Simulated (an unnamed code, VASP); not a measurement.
# Cross-check of AgCl between VASP and the unnamed code, part 2 of 3

Wanted: the spread between two codes on one cell, functional and k mesh. The cell is taken from a series of runs on this material, whose earlier steps may have relaxed, scaled, displaced or heated it; both programs get it as it stands.

VASP 6.6.1 and the unnamed code.

So far: The structure; VASP: zone-centre phonons, LDA.

### Step 2. VASP: zone-centre phonons, LDA (continued)

Level of this step: LDA; plane waves and PAW (Ag, Cl) (VASP).

Parts of OUTCAR (step 2):

```text
ion  position               nearest neighbor table
   1  0.106  0.023  0.229-   5 2.46   6 2.51   8 2.68   6 2.70   4 2.83   3 2.83   3 2.83
   2  0.894  0.523  0.229-   6 2.46   5 2.51   7 2.68   5 2.70   3 2.83   4 2.83   4 2.83
   3  0.606  0.227  0.278-   8 2.46   7 2.51   5 2.68   7 2.70   2 2.83   1 2.83   1 2.83
   4  0.394  0.727  0.278-   7 2.46   8 2.51   6 2.68   8 2.70   1 2.83   2 2.83   2 2.83
   5  0.361  0.311  0.199-   1 2.46   2 2.51   3 2.68   2 2.70
   6  0.639  0.811  0.199-   2 2.46   1 2.51   4 2.68   1 2.70
   7  0.139  0.439  0.307-   4 2.46   3 2.51   2 2.68   3 2.70
   8  0.861  0.939  0.307-   3 2.46   4 2.51   1 2.68   4 2.70

  LATTYP: Found a simple orthorhombic cell.
 ALAT       =     3.7951439249
 B/A-ratio  =     1.8878265613
 C/A-ratio  =     8.2049239051

 Subroutine GETGRP returns: Found  4 space group operations
 (whereof  1 operations were pure point group operations)

The static configuration has the point symmetry C_1 .
 The point group associated with its full space group is C_2h.

 Found     12 irreducible k-points:

   k-points           NKPTS =     12   k-points in BZ     NKDIM =     12   number of bands    NBANDS=     44

   dimension x,y,z NGX =    28 NGY =   54 NGZ =  240
   dimension x,y,z NGXF=    56 NGYF=  108 NGZF=  480

   ENCUT  =  500.0 eV  36.75 Ry    6.06 a.u.   6.92 13.06 56.77*2*pi/ulx,y,z

   NELECT =      72.0000    total number of electrons

 k-points in reciprocal lattice and weights: Automatic mesh
   0.00000000  0.00000000  0.00000000       0.042
   0.16666667  0.00000000  0.00000000       0.083
   0.33333333  0.00000000  0.00000000       0.083
   0.50000000  0.00000000  0.00000000       0.042
   0.00000000  0.25000000  0.00000000       0.083
   0.16666667  0.25000000  0.00000000       0.167
   0.33333333  0.25000000  0.00000000       0.167
   0.50000000  0.25000000  0.00000000       0.083
   0.00000000  0.50000000  0.00000000       0.042
   0.16666667  0.50000000  0.00000000       0.083
   0.33333333  0.50000000  0.00000000       0.083
   0.50000000  0.50000000  0.00000000       0.042

 average (electrostatic) potential at core
       1 -82.2917       2 -82.2917       3 -82.2917       4 -82.2917       5-103.5744
       6-103.5744       7-103.5744       8-103.5744

  Total       -0.0604803     -0.0604803     -0.1047855     -0.0022149      0.0164193     -0.0164193
  in kB       -0.1144467     -0.1144467     -0.1982853     -0.0041913      0.0310701     -0.0310702
  external PRESSURE =      -0.1423929 kB  Pullay stress =       0.0000000 kB

  energy-cutoff  :      500.00
  volume of cell :      846.68
      direct lattice vectors                 reciprocal lattice vectors
     2.683572005  2.683572005  0.000000000     0.186318831  0.186318831  0.000000000
    -5.066118510  5.066118510  0.000000000    -0.098694888  0.098694888  0.000000000
     0.000000000  0.000000000 31.138867113     0.000000000  0.000000000  0.032114206

 POSITION                                       TOTAL-FORCE (eV/Angst)
 -----------------------------------------------------------------------------------
      0.16621      0.40401      7.13341         0.000069     -0.002484     -0.005640
     -0.25350      5.05042      7.13341         0.002484     -0.000069     -0.005640
      0.47926      2.77453      8.64159        -0.002484      0.000069      0.005640
[...]
1 f  =    7.371429 THz    46.316057 2PiTHz  245.884416 cm-1    30.485769 meV
             X         Y         Z           dx          dy          dz
      0.166214  0.404008  7.133406     0.042830   -0.139311    0.032513
     -0.253496  5.050417  7.133406    -0.139311    0.042830   -0.032513
      0.479265  2.774530  8.641594    -0.139311    0.042830   -0.032513
     -2.624017  4.737367  8.641594     0.042830   -0.139311    0.032513
     -0.609625  2.545324  6.202262    -0.223744    0.392436   -0.153731
     -2.394811  5.826256  6.202262     0.392436   -0.223744    0.153731
     -1.848178  2.596051  9.572738    -0.223744    0.392436   -0.153731
     -2.445538  7.064810  9.572738     0.392436   -0.223744    0.153731

   2 f  =    7.254480 THz    45.581239 2PiTHz  241.983389 cm-1    30.002103 meV
             X         Y         Z           dx          dy          dz
      0.166214  0.404008  7.133406     0.044752   -0.239026    0.092263
     -0.253496  5.050417  7.133406    -0.239026    0.044752   -0.092263
      0.479265  2.774530  8.641594     0.239026   -0.044752    0.092263
     -2.624017  4.737367  8.641594    -0.044752    0.239026   -0.092263
     -0.609625  2.545324  6.202262    -0.083663    0.320405   -0.269615
     -2.394811  5.826256  6.202262     0.320405   -0.083663    0.269615
     -1.848178  2.596051  9.572738     0.083663   -0.320405    0.269615
     -2.445538  7.064810  9.572738    -0.320405    0.083663   -0.269615

   3 f  =    6.418193 THz    40.326697 2PiTHz  214.087877 cm-1    26.543502 meV
             X         Y         Z           dx          dy          dz
      0.166214  0.404008  7.133406     0.009082    0.280931   -0.114620
     -0.253496  5.050417  7.133406    -0.280931   -0.009082   -0.114620
      0.479265  2.774530  8.641594    -0.280931   -0.009082   -0.114620
     -2.624017  4.737367  8.641594     0.009082    0.280931   -0.114620
     -0.609625  2.545324  6.202262     0.288889   -0.185902    0.199603
     -2.394811  5.826256  6.202262     0.185902   -0.288889    0.199603
     -1.848178  2.596051  9.572738     0.288889   -0.185902    0.199603
     -2.445538  7.064810  9.572738     0.185902   -0.288889    0.199603

   4 f  =    6.295136 THz    39.553508 2PiTHz  209.983144 cm-1    26.034580 meV
             X         Y         Z           dx          dy          dz
      0.166214  0.404008  7.133406    -0.049426    0.136638    0.040284
     -0.253496  5.050417  7.133406     0.136638   -0.049426   -0.040284
      0.479265  2.774530  8.641594    -0.136638    0.049426    0.040284
     -2.624017  4.737367  8.641594     0.049426   -0.136638   -0.040284
     -0.609625  2.545324  6.202262    -0.326192    0.230822    0.259969
     -2.394811  5.826256  6.202262     0.230822   -0.326192   -0.259969
     -1.848178  2.596051  9.572738     0.326192   -0.230822   -0.259969
     -2.445538  7.064810  9.572738    -0.230822    0.326192    0.259969

   5 f  =    6.125535 THz    38.487869 2PiTHz  204.325843 cm-1    25.333164 meV
             X         Y         Z           dx          dy          dz
      0.166214  0.404008  7.133406    -0.087970    0.283969   -0.014622
     -0.253496  5.050417  7.133406    -0.283969    0.087970   -0.014622
      0.479265  2.774530  8.641594     0.283969   -0.087970    0.014622
     -2.624017  4.737367  8.641594     0.087970   -0.283969    0.014622
     -0.609625  2.545324  6.202262     0.299252   -0.237261   -0.124756
     -2.394811  5.826256  6.202262     0.237261   -0.299252   -0.124756
     -1.848178  2.596051  9.572738    -0.299252    0.237261    0.124756
     -2.445538  7.064810  9.572738    -0.237261    0.299252    0.124756

   6 f  =    5.894235 THz    37.034569 2PiTHz  196.610509 cm-1    24.376585 meV
             X         Y         Z           dx          dy          dz
      0.166214  0.404008  7.133406     0.040663   -0.050199    0.000522
     -0.253496  5.050417  7.133406     0.050199   -0.040663    0.000522
      0.479265  2.774530  8.641594    -0.050199    0.040663   -0.000522
     -2.624017  4.737367  8.641594    -0.040663    0.050199   -0.000522
     -0.609625  2.545324  6.202262     0.006768    0.176872   -0.463138
     -2.394811  5.826256  6.202262    -0.176872   -0.006768   -0.463138
     -1.848178  2.596051  9.572738    -0.006768   -0.176872    0.463138
     -2.445538  7.064810  9.572738     0.176872    0.006768    0.463138

   7 f  =    5.600994 THz    35.192080 2PiTHz  186.829035 cm-1    23.163838 meV
             X         Y         Z           dx          dy          dz
      0.166214  0.404008  7.133406     0.097468   -0.264281   -0.111275
     -0.253496  5.050417  7.133406    -0.264281    0.097468    0.111275
      0.479265  2.774530  8.641594    -0.264281    0.097468    0.111275
     -2.624017  4.737367  8.641594     0.097468   -0.264281   -0.111275
     -0.609625  2.545324  6.202262     0.307917   -0.018108   -0.251263
     -2.394811  5.826256  6.202262    -0.018108    0.307917    0.251263
     -1.848178  2.596051  9.572738     0.307917   -0.018108   -0.251263
     -2.445538  7.064810  9.572738    -0.018108    0.307917    0.251263

   8 f  =    5.036664 THz    31.646295 2PiTHz  168.005036 cm-1    20.829960 meV
             X         Y         Z           dx          dy          dz
      0.166214  0.404008  7.133406    -0.014555   -0.107132   -0.192234
     -0.253496  5.050417  7.133406     0.107132    0.014555   -0.192234
      0.479265  2.774530  8.641594     0.107132    0.014555   -0.192234
     -2.624017  4.737367  8.641594    -0.014555   -0.107132   -0.192234
     -0.609625  2.545324  6.202262    -0.276595   -0.115280    0.334010
     -2.394811  5.826256  6.202262     0.115280    0.276595    0.334010
     -1.848178  2.596051  9.572738    -0.276595   -0.115280    0.334010
     -2.445538  7.064810  9.572738     0.115280    0.276595    0.334010

   9 f  =    4.230578 THz    26.581507 2PiTHz  141.116902 cm-1    17.496258 meV
             X         Y         Z           dx          dy          dz
      0.166214  0.404008  7.133406    -0.126143   -0.055650   -0.091074
     -0.253496  5.050417  7.133406     0.055650    0.126143   -0.091074
      0.479265  2.774530  8.641594    -0.055650   -0.126143    0.091074
     -2.624017  4.737367  8.641594     0.126143    0.055650    0.091074
     -0.609625  2.545324  6.202262    -0.307761   -0.330881   -0.136006
     -2.394811  5.826256  6.202262     0.330881    0.307761   -0.136006
     -1.848178  2.596051  9.572738     0.307761    0.330881    0.136006
     -2.445538  7.064810  9.572738    -0.330881   -0.307761    0.136006

  10 f  =    4.189846 THz    26.325581 2PiTHz  139.758230 cm-1    17.327804 meV
             X         Y         Z           dx          dy          dz
      0.166214  0.404008  7.133406     0.157229    0.108689   -0.178511
     -0.253496  5.050417  7.133406     0.108689    0.157229    0.178511
      0.479265  2.774530  8.641594     0.108689    0.157229    0.178511
     -2.624017  4.737367  8.641594     0.157229    0.108689   -0.178511
     -0.609625  2.545324  6.202262    -0.252826   -0.213208   -0.268740
     -2.394811  5.826256  6.202262    -0.213208   -0.252826    0.268740
     -1.848178  2.596051  9.572738    -0.252826   -0.213208   -0.268740
     -2.445538  7.064810  9.572738    -0.213208   -0.252826    0.268740

  11 f  =    3.996091 THz    25.108180 2PiTHz  133.295246 cm-1    16.526497 meV
             X         Y         Z           dx          dy          dz
      0.166214  0.404008  7.133406    -0.281431   -0.129173   -0.071436
     -0.253496  5.050417  7.133406    -0.129173   -0.281431    0.071436
      0.479265  2.774530  8.641594     0.129173    0.281431   -0.071436
     -2.624017  4.737367  8.641594     0.281431    0.129173    0.071436
    [... 145 further lines ...]
     -1.848178  2.596051  9.572738     0.175938    0.175042   -0.001773
     -2.445538  7.064810  9.572738     0.175042    0.175938    0.001773

 MACROSCOPIC STATIC DIELECTRIC TENSOR IONIC CONTRIBUTION
 ------------------------------------------------------
           0.841791     0.255810    -0.004751
           0.255810     0.841791     0.004751
          -0.004751     0.004751     0.020058
 ------------------------------------------------------

 ELASTIC MODULI CONTR FROM IONIC RELAXATION (kBar)
 Direction    XX          YY          ZZ          XY          YZ          ZX
 --------------------------------------------------------------------------------
 XX        -113.8179    -58.1170    -91.7809     11.3818     16.1590      1.2579
 YY         -58.1170   -113.8179    -91.7809     11.8043      1.2732    -19.9517
 ZZ         -91.7809    -91.7809   -122.1389      0.3778      0.8778     -0.8876
 XY          11.3818     11.8043      0.3778    -14.7271    -13.8354     15.3761
 YZ          16.1590      1.2732      0.8778    -13.8354    -30.9516      4.0221
 ZX           1.2579    -19.9517     -0.8876     15.3761      4.0221    -41.3049
 --------------------------------------------------------------------------------

 PIEZOELECTRIC TENSOR IONIC CONTR  for field in x, y, z        (C/m^2)
          XX          YY          ZZ          XY          YZ          ZX
  --------------------------------------------------------------------------------
  x    -0.00000    -0.00000    -0.00000    -0.00000    -0.00000     0.00000
  y     0.00000    -0.00000    -0.00000    -0.00000    -0.00000    -0.00000
  z    -0.00000     0.00000    -0.00000    -0.00000    -0.00000     0.00000
```

The dielectric response converges more slowly with the mesh than energies do, so tensor and charges may still move on a finer one.

[end of part 2 of 3]

[Lines on the potential files, build, host, timing and source positions are cut from VASP's logs without a mark.]

[Logs are printed without paths, hosts, clocks, repeated set-up lines and the standing remarks that a program may print on its own settings, such as how far it seeks lower states.]

[Hosts, paths, dates, database ids (printed as entryN), source tags and the programs' standing remarks are cut or masked in the printed files.]

[VASP runs that did not converge can be left out without a line of their own.]
